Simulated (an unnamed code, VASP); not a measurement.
## Cross-check of Cu (Cu strained to the junction's net) between VASP and the unnamed code

Wanted: the spread between two codes on one cell, functional and k mesh. The structure shown is the end of the unnamed-code relaxation below.

Main program and level: unnamed code; plane waves, with VASP 6.6.1 beside it; PBE.

## (1) Starting point

It takes space group R-3m (No. 166, trigonal). The conventional cell has a = 2.542 Å, b = 2.542 Å, c = 6.328 Å, α = 90.00°, β = 90.00°, γ = 120.00°. Nearest to Cu lie 12 Cu at 2.54 to 2.57 Å.

## (2) the unnamed code: relaxation, PBE

The unnamed code runs on its default PAW (the set named soft_2) files.

This run makes the geometry at which the two programs are then compared.

input.yaml reads:

```yaml
crystal:
  lattice:
    - [2.542, 0.0, 0.0]
    - [-1.271, 2.2014365764, 0.0]
    - [0.0, 0.0, 6.3298634852]
  atoms:
    - { symbol: Cu, position: [0.0, 0.0, 0.0] }
    - { symbol: Cu, position: [0.3333333333, 0.6666666667, 0.3333333333] }
    - { symbol: Cu, position: [0.6666666667, 0.3333333333, 0.6666666667] }
kpoints:
  mp_grid: { grid: [18, 18, 5] }
scf:
  occupations: { method: fermi_dirac, width: 0.1 }
  max_iter: 150
hamiltonian:
  xc: pbe
relax:
  f_tol: 0.01
  max_steps: 40
  cell: { fix: [a, b, angles] }
```

Launch:

```
dft run input.yaml --threads 4 --pin off --max-ram 12288MiB --backend cpu --events-out ev --progress --plain --runs-dir out
```

Numbers of over 12 decimals in the logs are rounded to 6 here.

Log:

```text
Engine: dft, x86_64-unknown-linux-gnu
Pseudopotentials: kind: paw
Pseudopotential: Cu, paw, valence charge 19, recommended cutoff 420 eV (normal), Cu.paw
Functional definition: PBE
  parameter kappa = 0.804
  parameter beta = 0.066725
  exchange = pbe_x(kappa = kappa, mu = beta*pi^2/3)
  correlation = pbe_c(beta = beta)
Crystal: 3 atoms, lattice volume = 35.422 Å³
Basis set: ecut = 420 eV, 723 PW (Γ), exchange–correlation on 36×36×90 points (8 copies of the dense FFT grid, shifted against one another)
Bands: 35, of which v1, the nominal top of the filled ones, is band 29 counted from 1 (28 counted from 0)
Symmetry: 36 space group operations
Space group: R-3m (ITA 166), of the structure as read, at distance tolerance 3.3e-5 Å
k-points: 165 of 1620
Non-local potential: Cu, projectors of the file, l = 0: 3, l = 1: 2, l = 2: 3, l = 3: 1
PAW form: soft (Blöchl's): semilocal exchange-correlation on the pseudo side does not see the compensation charge
PAW one-centre angular grid: Cu, 590 points (default); XC on 64 Gauss nodes
Initial density: superposition of atomic densities (neutral atoms: chi_scale 0, normalization atom), corrected by the library's trained network
Initial wavefunctions: pseudopotential atomic-orbital guess
Functional: x = pbe(κ = 0.804, μ = 0.219515), c = pbe(β = 0.066725)
SCF iter   1: F=—  HF=-19875.531282 eV  |F-HF|=—  |Δ(HF+E_count)|=         —  Δρ=8.02e-4  dr2=7.06e-5  ethr=1.77e-3  ⟨swp⟩=5.1  Hψ=18825  notcnv=0  defer=63
preconditioner: auto → Kerker (q_TF=auto, 2.953 Å⁻¹)  [metal: Δε(μ)=0.020 eV  Ē_g=11.318 eV  σ=0.100 eV  W_gap=0.05  n_scr=10 (ndim 8)  ℏωp=35.8 eV  f_vac=0.000  D(μ)=0.93/eV (n_scr^D=4)]
SCF iter   2: F=—  HF=-19875.531699 eV  |F-HF|=—  |Δ(HF+E_count)|=   4.16e-4  Δρ=4.79e-4  dr2=3.15e-5  ethr=1.24e-7  ⟨swp⟩=3.0  Hψ=14833  notcnv=0  defer=64
SCF iter   3: F=—  HF=-19875.531748 eV  |F-HF|=—  |Δ(HF+E_count)|=   4.98e-5  Δρ=1.56e-4  dr2=3.17e-6  ethr=5.52e-8  ⟨swp⟩=2.0  Hψ=8312  notcnv=0  defer=64
SCF iter   4: F=—  HF=-19875.531748 eV  |F-HF|=—  |Δ(HF+E_count)|=   4.62e-7  Δρ=5.40e-5  dr2=7.23e-7  ethr=5.55e-9  ⟨swp⟩=2.3  Hψ=9530  notcnv=0  defer=64
iter 5 did not close the SCF: its close was put off for the readings that it lacked (scf_convergence_deferred on its scf_iter line)
SCF iter   5: F=-19875.531748 eV  HF=-19875.531748 eV  |F-HF|=2.80e-8  |Δ(HF+E_count)|=   1.78e-7  Δρ=1.63e-5  dr2=8.13e-8  ethr=1.27e-9  ⟨swp⟩=2.1  Hψ=6442  notcnv=0  defer=64
SCF iter   6: F=-19875.531748 eV  HF=-19875.531748 eV  |F-HF|=9.31e-10  |Δ(HF+E_count)|=   5.79e-9  Δρ=3.68e-6  dr2=3.95e-9  ethr=1.43e-10  ⟨swp⟩=2.6  Hψ=18575  notcnv=0
SCF 1 converged in 6 iterations: F = -19875.531748 eV  dr2 = 3.95e-9
  greatest PAW one-centre occupation: 1.000 electrons in one spin orbital (limit 2), on the Cu atom at site 2 (counted from 0), in its partial waves of l = 0
relax step   1: F+E_penalty+E_count = -19875.53174803 eV  Δ(F+E_penalty+E_count) = +0.000e0 eV  max|allowed force component| = 2.235e-27 eV/Å  Δτ_max = 0.0000 Å  P = +1.905 GPa  Ω = 35.422 Å³  fix = [a, b, alpha, beta, gamma]  reactions: a +2.903, b +2.903 GPa  (6 SCF iters, dr2 threshold 1.00e-7 eV, accepted)
[...]
relax step   2: F+E_penalty+E_count = -19875.53175472 eV  Δ(F+E_penalty+E_count) = -6.696e-6 eV  max|allowed force component| = 2.543e-28 eV/Å  Δτ_max = 0.0000 Å  P = +1.927 GPa  Ω = 35.417 Å³  energy of the carried Pulay correction = +4.222e-6 eV  fix = [a, b, alpha, beta, gamma]  reactions: a +2.917, b +2.917 GPa  (6 SCF iters, dr2 threshold 2.09e-8 eV, accepted)
[...]
relax step   3: F+E_penalty+E_count = -19875.53176174 eV  Δ(F+E_penalty+E_count) = -7.019e-6 eV  max|allowed force component| = 1.216e-28 eV/Å  Δτ_max = 0.0000 Å  P = +1.958 GPa  Ω = 35.409 Å³  energy of the carried Pulay correction = +1.000e-5 eV  fix = [a, b, alpha, beta, gamma]  reactions: a +2.936, b +2.936 GPa  (6 SCF iters, dr2 threshold 6.99e-9 eV, accepted)
[...]
relax step   4: F+E_penalty+E_count = -19875.53174815 eV  Δ(F+E_penalty+E_count) = +1.359e-5 eV  max|allowed force component| = 3.085e-29 eV/Å  Δτ_max = 0.0000 Å  P = +1.958 GPa  Ω = 35.409 Å³  fix = [a, b, alpha, beta, gamma]  reactions: a +2.937, b +2.937 GPa  stress off target by 1.31e-3 GPa on what of the cell is left free  SCF on the basis re-selected at this cell (its energy is not comparable with the rows above)  (8 SCF iters)
basis re-selected at this cell: Δ(F+E_penalty+E_count) = +1.359e-5 eV, ΔP = +0.001 GPa vs the last step (what re-selecting the basis moved, of the pressure what is left beyond the Pulay correction that the steps carried, after the strain that the cell walked since its last selection, with what the two solves' SCF thresholds leave and, on support functions, any second-order correction that the steps lacked; it is no m [...]
SCF converged after 8 iterations
Free energy (F): -19875.531748 eV
Harris-Foulkes:  -19875.531748 eV  (|F-HF|=7.28e-12)
Internal energy: -19875.501330 eV  (E = F + TS)
E sigma→0 (E₀):  -19875.516539 eV
Entropy (-TS):   -0.030419 eV (-10.140 meV/atom)
Fermi energy:    16.799173 eV
--- Per-component energies (eV) ---
  E_band       = -1077.404485
  E_kinetic    = 899.888323
  E_local      = -12148.138497  (includes V_loc(G=0)·N_el)
  E_nonlocal   = 1169.168713
  E_hartree    = 5351.738323
  E_xc         = -268.805005
  E_vxc        = -346.898463  (∫ρ·V_xc dr)
  E_paw        = -4988.307017  (= ΣΔE_a)
  E_vpaw       = -1354.902027  (= ΣTr[D̂ρ^β])
  E_aug_tail   = 0.000820  (compensation charges beyond the density's cutoff)
  E_ewald      = -9891.046990
  E_smearing   = -0.030419  (= −TS)
  E_closure    = -0.000000  (closes the sum)
  Σ components = -19875.531748   (vs F -19875.531748, Δ=0.00e0)
--- Forces (eV/Å), atoms counted from 1 ---
  atom   1  Cu     0.00000000    -0.00000000    -0.00000000
  atom   2  Cu    -0.00000000    -0.00000000    -0.00000000
  atom   3  Cu    -0.00000000    -0.00000000     0.00000000
  max |Σ_I F_I| component: 6.76e-29 eV/Å
--- Stress (GPa, compression-positive) ---
        2.936927      -0.000000       0.000000
       -0.000000       2.936927       0.000000
        0.000000       0.000000       0.001313
  P = ⅓ Tr σ = 1.9584 GPa (19.584 kbar)
--- Relaxed structure (3 steps of the walk, 3 accepted, 1 SCFs on fresh bases) ---
  F+E_penalty+E_count = -19875.53174815 eV   max|allowed force component| = 3.085e-29 eV/Å   (the final SCF, on the basis selected at the relaxed cell)
  cell:  # Å, volume = 35.4092 Å³
    - [2.542000, 0, 0]
    - [-1.271000, 2.201437, 0]
    - [0, 0, 6.327541]
  atoms:
    - { symbol: Cu, position: [0, 0, 0] }
    - { symbol: Cu, position: [0.333333, 0.666667, 0.333333] }
    - { symbol: Cu, position: [0.666667, 0.333333, 0.666667] }
```

It took 7.2 s on 4 threads of Intel Xeon Platinum 8375C at 2.90GHz (Ice Lake), shared host; peak memory 0.52 GiB.

Reading the cycles: dr2 is the Hartree energy of the density residual (eV), the measure of convergence; HF is the Harris–Foulkes estimate of the energy, which meets the free energy F at convergence.

## (3) VASP: single point, PBE

The same cell, functional, mesh and smearing now go to VASP, with its own data sets.

Lines of VASP's logs that name or quote its potential files are left out.

INCAR reads:

```
SYSTEM = Cu
PREC = Accurate
ENCUT = 600
EDIFF = 1E-06
NELM = 120
ISMEAR = -1
SIGMA = 0.1
LREAL = .FALSE.
ALGO = Normal
GGA = PE
NBANDS = 22
LASPH = .TRUE.
LORBIT = 11
LWAVE = .FALSE.
LCHARG = .FALSE.
ISIF = 2
GGA_COMPAT = .FALSE.
KPAR = 2
```

POSCAR reads:

```
Cu
1.0
    2.5420000000      0.0000000000      0.0000000000
   -1.2710000000      2.2014365764      0.0000000000
    0.0000000000      0.0000000000      6.3275406767
Cu
3
Direct
    0.0000000000      1.0000000000      0.0000000000
    0.3333333333      0.6666666667      0.3333333333
    0.6666666667      0.3333333333      0.6666666667
```

KPOINTS reads:

```
Automatic mesh
0
Gamma
18 18 5
0 0 0
```

The projector-augmented-wave data sets are Cu (PBE family, release 64).

Launch:

```
mpirun -np 2 vasp_std
```

Log:

```text
[banner, memory and clock lines left out]
running    2 mpi-ranks, on    1 nodes
 distrk:  each k-point on    1 cores,    2 groups
 distr:  one band on    1 cores,    1 groups

 POSCAR found type information on POSCAR Cu
 POSCAR found :  1 types and       3 ions
 LDA part: xc-table for (Slater+PW92), standard interpolation
 POSCAR, INCAR and KPOINTS ok, starting setup
 FFT: planning ... GRIDC
 FFT: planning ... GRID_SOFT
 FFT: planning ... GRID
 WAVECAR not read
 entering main loop
       N       E                     dE             d eps       ncg     rms          rms(c)
DAV:   1     0.235637633580E+03    0.23564E+03   -0.16531E+04  7684   0.295E+03
DAV:   2     0.168110968745E+01   -0.23396E+03   -0.22424E+03  7260   0.385E+02
DAV:   3    -0.136647898470E+02   -0.15346E+02   -0.14179E+02  8166   0.147E+02
DAV:   4    -0.139040722265E+02   -0.23928E+00   -0.23905E+00  8784   0.233E+01
DAV:   5    -0.139070613663E+02   -0.29891E-02   -0.29890E-02  9596   0.232E+00    0.133E+01
DAV:   6    -0.122806504979E+02    0.16264E+01   -0.23680E+01  7826   0.120E+02    0.674E+00
DAV:   7    -0.112233632468E+02    0.10573E+01   -0.43386E+00  8400   0.495E+01    0.849E-01
DAV:   8    -0.111980067974E+02    0.25356E-01   -0.56212E-02  9710   0.338E+00    0.658E-01
DAV:   9    -0.111904173939E+02    0.75894E-02   -0.17909E-02  8822   0.324E+00    0.222E-02
DAV:  10    -0.111904940728E+02   -0.76679E-04   -0.53041E-04  9142   0.291E-01    0.109E-02
DAV:  11    -0.111904919269E+02    0.21459E-05   -0.14839E-05  9972   0.733E-02    0.112E-03
DAV:  12    -0.111904933869E+02   -0.14600E-05   -0.62424E-07  5664   0.125E-02    0.644E-04
DAV:  13    -0.111904935406E+02   -0.15376E-06   -0.91386E-08  4896   0.388E-03
   1 F= -.11190494E+02 E0= -.11175557E+02  d E =-.298733E-01
```

From OUTCAR (step 3):

```text
ion  position               nearest neighbor table
   1  0.000  0.000  0.000-   2 2.57   3 2.57   2 2.57   3 2.57   3 2.57   2 2.57
   2  0.333  0.667  0.333-   1 2.57   1 2.57   1 2.57   3 2.57   3 2.57   3 2.57
   3  0.667  0.333  0.667-   1 2.57   1 2.57   1 2.57   2 2.57   2 2.57   2 2.57

  LATTYP: Found a hexagonal cell.
 ALAT       =     2.5420000000
 C/A-ratio  =     2.4891977485

 Subroutine GETGRP returns: Found 12 space group operations
 (whereof 12 operations were pure point group operations)

The static configuration has the point symmetry D_3d.

 Found    165 irreducible k-points:

   k-points           NKPTS =    165   k-points in BZ     NKDIM =    165   number of bands    NBANDS=     22

   dimension x,y,z NGX =    20 NGY =   20 NGZ =   54
   dimension x,y,z NGXF=    40 NGYF=   40 NGZF=  108

   ENCUT  =  600.0 eV  44.10 Ry    6.64 a.u.   5.08  5.08 12.64*2*pi/ulx,y,z

   NELECT =      33.0000    total number of electrons

 k-points in reciprocal lattice and weights: Automatic mesh
   0.00000000  0.00000000  0.00000000       0.001
   0.05555556  0.00000000  0.00000000       0.004
   0.11111111  0.00000000  0.00000000       0.004
   0.16666667  0.00000000  0.00000000       0.004
   0.22222222  0.00000000  0.00000000       0.004
   0.27777778  0.00000000  0.00000000       0.004
   0.33333333  0.00000000  0.00000000       0.004
   0.38888889  0.00000000  0.00000000       0.004
   0.44444444  0.00000000  0.00000000       0.004
[...]
-0.27777778 -0.38888889  0.40000000       0.007
   0.33333333  0.33333333  0.40000000       0.002

 average (electrostatic) potential at core
       1 -63.6959       2 -63.6959       3 -63.6959

 E-fermi :   7.6062

 k-point     1 :       0.0000    0.0000    0.0000
  band No.  band energies     occupation
    ...
     14       5.3874      2.00000
     15       5.6922      2.00000
     16       5.6922      2.00000
     17       5.6922      2.00000
     18       5.6922      2.00000
     19      15.8739      0.00000
     20      15.8739      0.00000
     21      29.6106      0.00000
     22      29.6115      0.00000

 k-point     2 :       0.0556    0.0000    0.0000
  band No.  band energies     occupation
    ...
     14       5.3880      2.00000
     15       5.6037      2.00000
     16       5.7246      2.00000
     17       5.7698      2.00000
     18       5.8762      2.00000
     19      15.9499      0.00000
     20      15.9516      0.00000
     21      27.4318      0.00000
     22      28.6375      0.00000

 k-point     3 :       0.1111    0.0000    0.0000
  band No.  band energies     occupation
    ...
     14       5.3949      2.00000
     15       5.5094      2.00000
     16       5.8343      2.00000
     17       5.9338      2.00000
     18       6.1894      2.00000
     19      16.1759      0.00000
     20      16.1883      0.00000
     21      24.6701      0.00000
     22      27.0483      0.00000

  Total        0.7841753      0.7841753      0.1348747      0.0000000      0.0000000      0.0000000
  in kB       35.4819188     35.4819188      6.1027337      0.0000000      0.0000000      0.0000000
  external PRESSURE =      25.6888571 kB  Pullay stress =       0.0000000 kB

  energy-cutoff  :      600.00
  volume of cell :       35.41
      direct lattice vectors                 reciprocal lattice vectors
     2.542000000  0.000000000  0.000000000     0.393391031  0.227124417  0.000000000
    -1.271000000  2.201436576  0.000000000     0.000000000  0.454248835  0.000000000
     0.000000000  0.000000000  6.327540677     0.000000000  0.000000000  0.158039284

 POSITION                                       TOTAL-FORCE (eV/Angst)
 -----------------------------------------------------------------------------------
      0.00000      0.00000      0.00000        -0.000000     -0.000000      0.000000
     -0.00000      1.46762      2.10918         0.000000     -0.000000      0.000000
      1.27100      0.73381      4.21836        -0.000000      0.000000     -0.000000
 -----------------------------------------------------------------------------------
    total drift:                               -0.000000      0.000000      0.000000

  FREE ENERGIE OF THE ION-ELECTRON SYSTEM (eV)
  ---------------------------------------------------
  free  energy   TOTEN  =       -11.1904935406 eV

  energy  without entropy=      -11.1606202668  energy(sigma->0) =      -11.17555690

 total charge
# of ion       s       p       d       tot
------------------------------------------
    1        0.448   0.383   9.173  10.003
    2        0.448   0.383   9.173  10.003
    3        0.448   0.383   9.173  10.003
--------------------------------------------------
tot          1.344   1.148  27.518  30.010

[... 3 further parts left out ...]
```

The run ends at a pressure of 2.57 GPa.

## (4) Side by side

Known differences besides the potentials themselves: the data sets hold 57 valence electrons in the unnamed code (on its default PAW (the set named soft_2) files) and 33 in VASP; the cutoff is 420 eV in the unnamed code and 600 eV in VASP; the unnamed code's pressure holds a Pulay correction, VASP's none. Total energies have different zeros and are not compared.

Both answers:

```
      quantity  unnamed  VASP  difference
pressure (GPa)    1.96  2.57       -0.61
```

## (5) Results

* difference in pressure (single point, PBE): -0.61 GPa

The difference in pressure is -0.61 GPa (single point, PBE), within the 1 GPa picked in this series as the mark of a large difference. The data sets hold unlike numbers of valence electrons (57 in the unnamed code and 33 in VASP), so part of the differences may come from the potentials. Such differences can come from data sets, numerical settings and the points named under the comparisons, not from the functional's error against experiment.

[Lines on the potential files, build, host, timing and source positions are cut from VASP's logs without a mark.]

[Logs are printed without paths, hosts, clocks, repeated set-up lines and the standing remarks that a program may print on its own settings, such as how far it seeks lower states.]

[Hosts, paths, dates, database ids (printed as entryN), source tags and the programs' standing remarks are cut or masked in the printed files.]

[VASP runs that did not converge can be left out without a line of their own.]
